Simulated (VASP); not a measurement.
A convergence study with VASP on HfO$_{2}$ (fluorite): a few settings are varied, all else stays as given below, so the limit is that of these other settings. The cell's lengths are 1 % over those of the tabulated start and one atom is moved, so it is off equilibrium.

```
HfO2
1.0
    0.00000     2.56540     2.56540
    2.56540     0.00000     2.56540
    2.56540     2.56540     0.00000
Hf O
1 2
Direct
  0.00000   0.00000   0.00000
  0.25000   0.25000   0.25000
  0.73819   0.76181   0.76181
```

These are LDA (Ceperley-Alder, Perdew-Zunger), VASP's LDA PAW potentials (set 64) (plane waves; VASP) values and carry that method's errors. The last row used: ADDGRID = .TRUE., 600 eV cut-off, 8×8×8 Γ-centred mesh, Gaussian smearing of 0.050 eV, potentials Hf_pv O.

Unless said otherwise, spin-orbit coupling is left out, though it shifts the bands of the heavy elements here. Gaps are read on the run's mesh, which can miss a band edge.

```json
[
 {"setting": "ADDGRID = unset, ENCUT = 300, PREC = Low", "E (eV/atom)": "-11.0635", "pressure (GPa)": "-65.03", "largest force (eV/Å)": "0.558", "gap on the mesh (eV)": "3.588", "plane waves": "415"},
 {"setting": "ADDGRID = unset, ENCUT = 300, PREC = Normal", "E (eV/atom)": "?", "pressure (GPa)": "-65.04", "largest force (eV/Å)": "0.562", "gap on the mesh (eV)": "3.588", "plane waves": "415"},
 {"setting": "ADDGRID = .TRUE., ENCUT = 300, PREC = Normal", "E (eV/atom)": "-11.0634", "pressure (GPa)": "-65.04", "largest force (eV/Å)": "0.563", "gap on the mesh (eV)": "3.588", "plane waves": "415"},
 {"setting": "ADDGRID = unset, ENCUT = 300, PREC = Accurate", "E (eV/atom)": "-11.0616", "pressure (GPa)": "-64.93", "largest force (eV/Å)": "0.562", "gap on the mesh (eV)": "3.588", "plane waves": "415"},
 {"setting": "ADDGRID = .TRUE., ENCUT = 300, PREC = Accurate", "E (eV/atom)": "-11.0616", "pressure (GPa)": "-64.93", "largest force (eV/Å)": "0.562", "gap on the mesh (eV)": "3.588", "plane waves": "415"},
 {"setting": "ADDGRID = unset, ENCUT = 400, PREC = Low", "E (eV/atom)": "-10.9660", "pressure (GPa)": "-26.53", "largest force (eV/Å)": "0.524", "gap on the mesh (eV)": "3.504", "plane waves": "636"},
 {"setting": "ADDGRID = unset, ENCUT = 400, PREC = Normal", "E (eV/atom)": "-10.9658", "pressure (GPa)": "-26.55", "largest force (eV/Å)": "0.529", "gap on the mesh (eV)": "3.504", "plane waves": "636"},
 {"setting": "ADDGRID = .TRUE., ENCUT = 400, PREC = Normal", "E (eV/atom)": "-10.9658", "pressure (GPa)": "-26.55", "largest force (eV/Å)": "0.530", "gap on the mesh (eV)": "3.504", "plane waves": "636"},
 {"setting": "ADDGRID = unset, ENCUT = 400, PREC = Accurate", "E (eV/atom)": "-10.9643", "pressure (GPa)": "-26.65", "largest force (eV/Å)": "0.530", "gap on the mesh (eV)": "3.504", "plane waves": "636"},
 {"setting": "ADDGRID = .TRUE., ENCUT = 400, PREC = Accurate", "E (eV/atom)": "-10.9643", "pressure (GPa)": "-26.65", "largest force (eV/Å)": "0.530", "gap on the mesh (eV)": "3.504", "plane waves": "636"},
 {"setting": "ADDGRID = unset, ENCUT = 500, PREC = Low", "E (eV/atom)": "?", "pressure (GPa)": "?", "largest force (eV/Å)": "0.530", "gap on the mesh (eV)": "3.493", "plane waves": "877"},
 {"setting": "ADDGRID = unset, ENCUT = 500, PREC = Normal", "E (eV/atom)": "-10.9520", "pressure (GPa)": "-20.93", "largest force (eV/Å)": "0.535", "gap on the mesh (eV)": "3.493", "plane waves": "877"},
 {"setting": "ADDGRID = .TRUE., ENCUT = 500, PREC = Normal", "E (eV/atom)": "-10.9520", "pressure (GPa)": "-20.93", "largest force (eV/Å)": "0.535", "gap on the mesh (eV)": "3.493", "plane waves": "877"},
 {"setting": "ADDGRID = unset, ENCUT = 500, PREC = Accurate", "E (eV/atom)": "-10.9519", "pressure (GPa)": "-20.94", "largest force (eV/Å)": "0.535", "gap on the mesh (eV)": "3.493", "plane waves": "877"},
 {"setting": "ADDGRID = .TRUE., ENCUT = 500, PREC = Accurate", "E (eV/atom)": "-10.9519", "pressure (GPa)": "-20.94", "largest force (eV/Å)": "0.535", "gap on the mesh (eV)": "3.493", "plane waves": "877"},
 {"setting": "ADDGRID = unset, ENCUT = 600, PREC = Low", "E (eV/atom)": "-10.9539", "pressure (GPa)": "-21.12", "largest force (eV/Å)": "0.529", "gap on the mesh (eV)": "3.494", "plane waves": "1158"},
 {"setting": "ADDGRID = unset, ENCUT = 600, PREC = Normal", "E (eV/atom)": "-10.9537", "pressure (GPa)": "-21.14", "largest force (eV/Å)": "0.535", "gap on the mesh (eV)": "3.494", "plane waves": "1158"},
 {"setting": "ADDGRID = .TRUE., ENCUT = 600, PREC = Normal", "E (eV/atom)": "-10.9537", "pressure (GPa)": "-21.14", "largest force (eV/Å)": "0.535", "gap on the mesh (eV)": "3.494", "plane waves": "1158"},
 {"setting": "ADDGRID = unset, ENCUT = 600, PREC = Accurate", "E (eV/atom)": "-10.9537", "pressure (GPa)": "-21.14", "largest force (eV/Å)": "0.535", "gap on the mesh (eV)": "3.494", "plane waves": "1158"},
 {"setting": "ADDGRID = .TRUE., ENCUT = 600, PREC = Accurate", "E (eV/atom)": "-10.9537", "pressure (GPa)": "-21.14", "largest force (eV/Å)": "0.535", "gap on the mesh (eV)": "3.494", "plane waves": "1158"}
]
```

Problem. Some entries are withheld; supply them.

Solution. 
- ADDGRID = unset, ENCUT = 500, PREC = Low, E (eV/atom): -10.9523
- ADDGRID = unset, ENCUT = 500, PREC = Low, pressure (GPa): -20.91
- ADDGRID = unset, ENCUT = 300, PREC = Normal, E (eV/atom): -11.0633

Left out are rungs that failed or repeat a setting and relaxations that didn't move; long series are thinned to 24 rows.

The compound is HfO2 in the fluorite structure, the high-temperature cubic form, which is unstable at 0 K; the monoclinic form is the stable one. The cell was not relaxed at this level, it is distorted from the ideal structure.
